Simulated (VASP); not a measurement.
# KTiBr3 (Pm-3m) in VASP: notebook, part 2 of 2

VASP 6.6.1. The steps go on from the part before.

## Step 3: Relaxation of cell and atoms, LDA

This run uses another cell than the first one, of 32.64 Å³/atom, 1.249 times its volume.

The input, INCAR:

```
ALGO = Normal
EDIFF = 1E-7
EDIFFG = -0.01
ENCUT = 600
GGA = CA
IBRION = 2
ISIF = 3
ISMEAR = -1
LASPH = True
LCHARG = False
LREAL = False
LWAVE = False
NELM = 60
NSW = 100
PREC = Accurate
SIGMA = 0.02
```

The input, KPOINTS:

```
k-points
0
Gamma
  4 4 4
```

The input, POSCAR:

```
KTiBr3
1.0
    5.4648000000      0.0000000000      0.0000000000
    0.0000000000      5.4648000000      0.0000000000
    0.0000000000      0.0000000000      5.4648000000
K Ti Br
1 1 3
Direct
    0.0000000000      0.0000000000      0.0000000000
    0.5000000000      0.5000000000      0.5000000000
    0.5000000000      0.5000000000      0.0000000000
    0.5000000000      0.0000000000      0.5000000000
    0.0000000000      0.5000000000      0.5000000000
```

Potentials or basis: VASP PAW LDA potentials, release 64 (K_sv, Ti_sv, Br).

Run with:

```bash
cat potpaw_LDA.64/K_sv/POTCAR potpaw_LDA.64/Ti_sv/POTCAR potpaw_LDA.64/Br/POTCAR > POTCAR
mpirun -np 1 vasp_std > vasp.out
```

OUTCAR:

```text
EDIFF = 1E-7
   EDIFFG = -0.01
   ENCUT = 600
   GGA = CA
   IBRION = 2
   ISIF = 3
   ISMEAR = -1
   LASPH = True
   LREAL = False
   NELM = 60
   NSW = 100
   PREC = Accurate

 ion  position               nearest neighbor table
   1  0.000  0.000  0.000-
   2  0.500  0.500  0.500-   3 2.73   4 2.73   5 2.73   3 2.73   4 2.73   5 2.73
   3  0.500  0.500  0.000-   2 2.73   2 2.73
   4  0.500  0.000  0.500-   2 2.73   2 2.73
   5  0.000  0.500  0.500-   2 2.73   2 2.73

  LATTYP: Found a simple cubic cell.
 ALAT       =     5.4648000000

  Lattice vectors:

 A1 = (   5.4648000000,   0.0000000000,   0.0000000000)
 A2 = (   0.0000000000,   5.4648000000,   0.0000000000)
 A3 = (   0.0000000000,   0.0000000000,   5.4648000000)

Analysis of symmetry for initial positions (statically):
=====================================================================
 Subroutine PRICEL returns:
 Original cell was already a primitive cell.

 Routine SETGRP: Setting up the symmetry group for a
 simple cubic supercell.

 Subroutine GETGRP returns: Found 48 space group operations
 (whereof 48 operations were pure point group operations)
 out of a pool of 48 trial point group operations.

The static configuration has the point symmetry O_h .

Analysis of symmetry for dynamics (positions and initial velocities):
=====================================================================
 Subroutine PRICEL returns:
 Original cell was already a primitive cell.

 Routine SETGRP: Setting up the symmetry group for a
 simple cubic supercell.

 Subroutine GETGRP returns: Found 48 space group operations
 (whereof 48 operations were pure point group operations)
 out of a pool of 48 trial point group operations.

The dynamic configuration has the point symmetry O_h .

 Subroutine INISYM returns: Found 48 space group operations
 (whereof 48 operations are pure point group operations),
 and found     1 'primitive' translations

----------------------------------------------------------------------------------------

                                     Primitive cell

  volume of cell :     163.2010

  direct lattice vectors                    reciprocal lattice vectors
     5.464800000  0.000000000  0.000000000     0.182989313  0.000000000  0.000000000
     0.000000000  5.464800000  0.000000000     0.000000000  0.182989313  0.000000000
     0.000000000  0.000000000  5.464800000     0.000000000  0.000000000  0.182989313

  length of vectors
     5.464800000  5.464800000  5.464800000     0.182989313  0.182989313  0.182989313

  position of ions in fractional coordinates (direct lattice)
     0.000000000  0.000000000  0.000000000
     0.500000000  0.500000000  0.500000000
     0.500000000  0.500000000  0.000000000
     0.500000000  0.000000000  0.500000000
     0.000000000  0.500000000  0.500000000

  ion indices of the primitive-cell ions
   primitive index   ion index
                 1           1
                 2           2
                 3           3
                 4           4
                 5           5

----------------------------------------------------------------------------------------

 KPOINTS: k-points

Automatic generation of k-mesh.
 Grid dimensions read from file:
 generate k-points for:    4    4    4

 Generating k-lattice:

  Cartesian coordinates                     Fractional coordinates (reciprocal lattice)
     0.045747328  0.000000000  0.000000000     0.250000000  0.000000000  0.000000000
     0.000000000  0.045747328  0.000000000     0.000000000  0.250000000  0.000000000
     0.000000000  0.000000000  0.045747328     0.000000000  0.000000000  0.250000000

  Length of vectors
     0.045747328  0.045747328  0.045747328

  Shift w.r.t. Gamma in fractional coordinates (k-lattice)
     0.000000000  0.000000000  0.000000000

 Subroutine IBZKPT returns following result:
 ===========================================

 Found     10 irreducible k-points:

 Following reciprocal coordinates:
            Coordinates               Weight
  0.000000  0.000000  0.000000      1.000000
  0.250000  0.000000  0.000000      6.000000
  0.500000  0.000000  0.000000      3.000000
  0.250000  0.250000  0.000000     12.000000
  0.500000  0.250000  0.000000     12.000000
  0.500000  0.500000  0.000000      3.000000
  0.250000  0.250000  0.250000      8.000000
  0.500000  0.250000  0.250000     12.000000
  0.500000  0.500000  0.250000      6.000000
  0.500000  0.500000  0.500000      1.000000
   k-points           NKPTS =     10   k-points in BZ     NKDIM =     10   number of bands    NBANDS=     25
   number of dos      NEDOS =    301   number of ions     NIONS =      5
   total plane-waves  NPLWV = 110592
   dimension x,y,z NGX =    48 NGY =   48 NGZ =   48
   dimension x,y,z NGXF=    96 NGYF=   96 NGZF=   96
   ions per type =               1   1   3
   NGX,Y,Z   is equivalent  to a cutoff of  14.60, 14.60, 14.60 a.u.
   NGXF,Y,Z  is equivalent  to a cutoff of  29.20, 29.20, 29.20 a.u.
 SYSTEM =  unknown system
   PREC   = accura    normal or accurate (medium, high low for compatibility)
   ISTART =      0    job   : 0-new  1-cont  2-samecut
   ICHARG =      2    charge: 1-file 2-atom 10-const
   ISPIN  =      1    spin polarized calculation?
   LNONCOLLINEAR =      F non collinear calculations
   LSORBIT =      F    spin-orbit coupling
   LASPH  =      T    aspherical Exc in radial PAW
   ENCUT  =  600.0 eV  44.10 Ry    6.64 a.u.  10.91 10.91 10.91*2*pi/ulx,y,z
   NELM   =     60;   NELMIN=  2; NELMDL= -5     # of ELM steps
   EDIFF  = 0.1E-06   stopping-criterion for ELM
   LREAL  =      F    real-space projection
   EDIFFG = -.1E-01   stopping-criterion for IOM
   NSW    =    100    number of steps for IOM
   IBRION =      2    ionic relax: 0-MD 1-quasi-New 2-CG
   NFREE  =      1    steps in history (QN), initial steepest desc. (CG)
   ISIF   =      3    stress and relaxation
   ISYM   =      2    0-nonsym 1-usesym 2-fastsym
   POTIM  = 0.5000    time-step for ionic-motion
   TEBEG  =    0.0;   TEEND  =   0.0 temperature during run
   PSTRESS=    0.0 pullay stress
   NELECT =      42.0000    total number of electrons
   NUPDOWN=      -1.0000    fix difference up-down
   EMIN   =  10.00;   EMAX   =-10.00  energy-range for DOS
   EFERMI =   0.00;   METHOD = LEGACY
   ISMEAR =    -1;   SIGMA  =   0.02  broadening in eV -4-tet -1-fermi 0-gaus
   EFERMI_NEDOS =   21; number of points for ismear=-14 and -15
   IALGO  =     38    algorithm
   IMIX   =      4    mixing-type and parameters
     AMIX     =   0.40;   BMIX     =  1.00
     AMIX_MAG =   1.60;   BMIX_MAG =  1.00
  volume/ion in A,a.u.               =      32.64       220.27
  Fermi-wavevector in a.u.,A,eV,Ry     =   1.041319  1.967807 14.753404  1.084345
  Thomas-Fermi vector in A             =   2.175934
   LORBIT       =      0    0 simple, 1 ext, 2 COOP (PROOUT), +10 PAW based schemes
   GGA     = CA    functional components
   LHFCALC =     F    Hartree Fock is set to
   AEXX    =    0.0000 exact exchange contribution
   IVDW    =     0    specifies the selected vdW correction
   LEPSILON=     F    determine dielectric tensor
   LRPA    =     F    only Hartree local field effects (RPA)
 conjugate gradient relaxation of ions
 non-spin polarized calculation
  energy-cutoff  :      600.00
  volume of cell :      163.20
 maximum number of plane-waves:      5520
 NGX is ok and might be reduce to    48
   NGX = 21   NGY = 21   NGZ = 21

--------------------------------------- Ionic step        1  -------------------------------------------

 number of electron      42.0000004 magnetization

 Free energy of the ion-electron system (eV)
  ---------------------------------------------------
  ext. energy  EPLUGINS =         0.00000000
  ---------------------------------------------------
  free energy    TOTEN  =       -21.47159637 eV

  energy without entropy =      -21.46459160  energy(sigma->0) =      -21.46809399

------------------------ aborting loop because EDIFF is reached ----------------------------------------

  FORCE on cell =-STRESS in cart. coord.  units (eV):
  Direction    XX          YY          ZZ          XY          YZ          ZX
  --------------------------------------------------------------------------------------
  -------------------------------------------------------------------------------------
  Total       -5.7520769     -5.7520769     -5.7520769      0.0000000      0.0000000     -0.0000000
  in kB      -56.4693060    -56.4693060    -56.4693060      0.0000000      0.0000000     -0.0000000
  external PRESSURE =     -56.4693060 kB  Pullay stress =       0.0000000 kB
[... 102 lines left out ...]
  energy  without entropy=      -22.1695419452  energy(sigma->0) =      -22.17188043

--------------------------------------- Ionic step        4  -------------------------------------------

 number of electron      41.9999991 magnetization

 Free energy of the ion-electron system (eV)
  ---------------------------------------------------
  ext. energy  EPLUGINS =         0.00000000
  ---------------------------------------------------
  free energy    TOTEN  =       -22.17441812 eV

  energy without entropy =      -22.16975784  energy(sigma->0) =      -22.17208798

 E-fermi :   4.4952     XC(G=0):  -9.3143

 val. band max:        4.3796752096   @ k =   0.2500   0.2500   0.0000
 cond. band min:       4.4974465374   @ k =   0.2500   0.2500   0.2500
 fundamental gap:      0.1177713277
 Fermi energy:         4.4951578891

 k-point     1 :       0.0000    0.0000    0.0000
  band No.  band energies     occupation
      1     -52.6048      2.00000
      2     -29.3290      2.00000
      3     -29.3290      2.00000
      4     -29.3290      2.00000
      5     -27.0015      2.00000
      6     -13.0157      2.00000
[... 301 lines left out ...]
  FREE ENERGIE OF THE ION-ELECTRON SYSTEM (eV)
  ---------------------------------------------------
  free  energy   TOTEN  =       -22.1744181193 eV

  energy  without entropy=      -22.1697578417  energy(sigma->0) =      -22.17208798

 reached required accuracy - stopping structural energy minimisation
```

OSZICAR:

```text
N       E                     dE             d eps       ncg     rms          rms(c)
DAV:   1     0.418926075095E+03    0.41893E+03   -0.20564E+04   500   0.171E+03
DAV:   2     0.227913597811E+02   -0.39613E+03   -0.39188E+03   584   0.419E+02
DAV:   3    -0.202072236519E+02   -0.42999E+02   -0.42336E+02   757   0.127E+02
[... 43 lines left out ...]
DAV:   5    -0.221744037101E+02   -0.36050E-04   -0.73376E-05   705   0.541E-02    0.225E-02
DAV:   6    -0.221744176797E+02   -0.13970E-04   -0.62277E-05   805   0.294E-02    0.107E-02
DAV:   7    -0.221744179706E+02   -0.29088E-06   -0.36558E-06   579   0.998E-03    0.487E-03
DAV:   8    -0.221744181106E+02   -0.13995E-06   -0.40770E-07   578   0.473E-03    0.838E-04
DAV:   9    -0.221744181193E+02   -0.87530E-08   -0.31325E-08   267   0.124E-03
   4 F= -.22174418E+02 E0= -.22172088E+02  d E =-.702822E+00
```

CONTCAR:

```text
KTiBr3
   1.00000000000000
     5.0771597692506427   -0.0000000000000000   -0.0000000000000000
     0.0000000000000000    5.0771597692506427   -0.0000000000000000
     0.0000000000000000    0.0000000000000000    5.0771597692506427
  K               Ti              Br
     1     1     3
Direct
     0.0000000000000000    0.0000000000000000    0.0000000000000000
     0.5000000000000000    0.5000000000000000    0.5000000000000000
     0.5000000000000000    0.5000000000000000    0.0000000000000000
     0.5000000000000000    0.0000000000000000    0.5000000000000000
     0.0000000000000000    0.5000000000000000    0.5000000000000000

  0.00000000E+00  0.00000000E+00  0.00000000E+00
  0.00000000E+00  0.00000000E+00  0.00000000E+00
  0.00000000E+00  0.00000000E+00  0.00000000E+00
  0.00000000E+00  0.00000000E+00  0.00000000E+00
  0.00000000E+00  0.00000000E+00  0.00000000E+00
```

It took 1.8 min on 1 thread of Intel Xeon 6975P-C (Granite Rapids), shared host; peak memory 0.29 GiB.

What came out:

```
Free energy                            : -22.1744 eV
Relaxed volume                         : 26.18 Å³/atom
Relaxed cell                           : a = 5.077 Å, b = 5.077 Å, c = 5.077 Å, α = 90.00°, β = 90.00°, γ = 90.00°
Space group after relaxing (to 0.05 Å) : Pm-3m (No. 221)
Energy gained by relaxing              : 140.6 meV/atom
Ionic steps                            : 4
Pressure after relaxing                : 0.0 GPa
Band gap on the k mesh                 : zero (band 21 reaches 5.32 eV, above the bottom of band 22 at 3.67 eV)
```

Step by step:
```tsv
step	energy change (eV)	largest force (eV/Å)	pressure (GPa)	volume (Å³)
1	0.0000	0.0000	-5.65	163.20
2	-0.6629	0.0000	-1.88	137.51
3	-0.7026	0.0000	-0.15	131.47
4	-0.7028	0.0000	0.04	130.88
```

Final structure:
```yaml
crystal:
  lattice:
    - [5.07716, 0.00000, 0.00000]
    - [0.00000, 5.07716, 0.00000]
    - [0.00000, 0.00000, 5.07716]
  atoms:
    - { symbol: K, position: [0.00000, 0.00000, 0.00000] }
    - { symbol: Ti, position: [0.50000, 0.50000, 0.50000] }
    - { symbol: Br, position: [0.50000, 0.50000, 0.00000] }
    - { symbol: Br, position: [0.50000, 0.00000, 0.50000] }
    - { symbol: Br, position: [0.00000, 0.50000, 0.50000] }
```

Levels at points of the mesh, in eV from the Fermi level:
```csv
k point,band 16,band 17,band 18,band 19,band 20,band 21,band 22,band 23,band 24,band 25
"(0.00, 0.00, 0.00)",-4.26,-4.26,-3.69,-3.69,-3.69,-0.83,-0.83,-0.83,0.29,0.29
"(0.50, 0.00, 0.00)",-5.05,-5.05,-4.62,-3.93,-3.93,-0.75,0.30,0.44,0.44,1.04
"(0.50, 0.50, 0.00)",-5.10,-5.10,-4.87,-4.87,-3.25,0.45,0.45,0.58,0.76,3.39
"(0.50, 0.50, 0.50)",-5.76,-5.76,-3.22,-3.22,-3.22,0.82,0.82,0.82,1.77,3.08
```

Caveat: the volume moved by over 15 % at a fixed basis, so the end points are rough; semilocal functionals often make such compounds metallic where correlation or magnetic order opens a gap, which also shifts bond lengths.
